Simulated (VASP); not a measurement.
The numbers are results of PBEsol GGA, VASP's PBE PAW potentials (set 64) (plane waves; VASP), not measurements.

VASP input:

POSCAR:
```
YN
2.4277560
  0.0000000000   1.0000001094   1.0000001094
  1.0000001094   0.0000000000   1.0000001094
  1.0000001094   1.0000001094   0.0000000000
Y N
1 1
Cart
  0.0000000000   0.0000000000   0.0000000000
  1.0000001094   1.0000001094   1.0000001094
```

KPOINTS:
```
K-points
0
G
  10 10 10
```

INCAR:
```
# general
SYSTEM  = YN
PREC    = Accurate
ENCUT   = 600
LREAL   = .FALSE.
LASPH   = .TRUE.

# electronic loop
EDIFF   = 1E-7
NELM    = 100
ALGO    = Normal
LMAXMIX = 4

# smearing
ISMEAR  = 0
SIGMA   = 0.05

# functional
GGA     = PS

# ions
ISIF    = 2

# output
LWAVE   = .FALSE.
LCHARG  = .FALSE.
```

POTCAR, in this order: Y_sv N (PBE.64 set). Program: vasp_std.

Output

**OSZICAR**
```
       N       E                     dE             d eps       ncg     rms          rms(c)
DAV:   1     0.630555615498E+02    0.63056E+02   -0.95934E+03  1128   0.151E+03
DAV:   2    -0.185742755570E+02   -0.81630E+02   -0.75168E+02  1512   0.281E+02
DAV:   3    -0.223751688395E+02   -0.38009E+01   -0.37610E+01  1464   0.533E+01
DAV:   4    -0.225095890896E+02   -0.13442E+00   -0.13431E+00  1476   0.912E+00
DAV:   5    -0.225117915144E+02   -0.22024E-02   -0.22022E-02  1408   0.102E+00    0.337E+01
DAV:   6    -0.193260570118E+02    0.31857E+01   -0.16012E+01  1376   0.304E+01    0.334E+01
DAV:   7    -0.191637672530E+02    0.16229E+00   -0.12860E+00  1400   0.865E+00    0.245E+01
DAV:   8    -0.191435186267E+02    0.20249E-01   -0.26523E-01  1340   0.497E+00    0.813E+00
DAV:   9    -0.191323247364E+02    0.11194E-01   -0.44318E-02  1460   0.179E+00    0.739E-01
DAV:  10    -0.191323600030E+02   -0.35267E-04   -0.54297E-04  1348   0.252E-01    0.635E-01
DAV:  11    -0.191324547399E+02   -0.94737E-04   -0.87018E-04  1284   0.321E-01    0.847E-02
DAV:  12    -0.191324505791E+02    0.41608E-05   -0.72318E-05  1368   0.864E-02    0.120E-01
DAV:  13    -0.191324502686E+02    0.31055E-06   -0.44613E-06  1500   0.215E-02    0.397E-02
DAV:  14    -0.191324497466E+02    0.52198E-06   -0.90353E-07  1368   0.947E-03    0.145E-02
DAV:  15    -0.191324494844E+02    0.26219E-06   -0.39565E-07  1324   0.640E-03    0.915E-04
DAV:  16    -0.191324494710E+02    0.13419E-07   -0.89386E-09   632   0.109E-03
   1 F= -.19132449E+02 E0= -.19132398E+02  d E =-.102678E-03
```

File OUTCAR:
```
------------------------ aborting loop because EDIFF is reached ----------------------------------------
  FORCE on cell =-STRESS in cart. coord.  units (eV):
  Direction    XX          YY          ZZ          XY          YZ          ZX
  --------------------------------------------------------------------------------------
  Total       -0.0258739     -0.0258739     -0.0258739      0.0000000      0.0000000     -0.0000000
  in kB       -1.4485267     -1.4485267     -1.4485267      0.0000000      0.0000000     -0.0000000
  external PRESSURE =      -1.4485267 kB  Pullay stress =       0.0000000 kB
  volume of cell :       28.62
      direct lattice vectors                 reciprocal lattice vectors
     0.000000000  2.427756266  2.427756266    -0.205951482  0.205951482  0.205951482
     2.427756266  0.000000000  2.427756266     0.205951482 -0.205951482  0.205951482
     2.427756266  2.427756266  0.000000000     0.205951482  0.205951482 -0.205951482
 POSITION                                       TOTAL-FORCE (eV/Angst)
 -----------------------------------------------------------------------------------
      0.00000      0.00000      0.00000        -0.000000     -0.000000     -0.000000
      2.42776      2.42776      2.42776         0.000000      0.000000      0.000000
 -----------------------------------------------------------------------------------
    total drift:                                0.000000      0.000000      0.000000
  FREE ENERGIE OF THE ION-ELECTRON SYSTEM (eV)
  ---------------------------------------------------
  free  energy   TOTEN  =       -19.1324494710 eV

  energy  without entropy=      -19.1323467931  energy(sigma->0) =      -19.13239813
```
(Selected blocks of OUTCAR.)

The compound is YN in the rock salt structure. It was relaxed first.
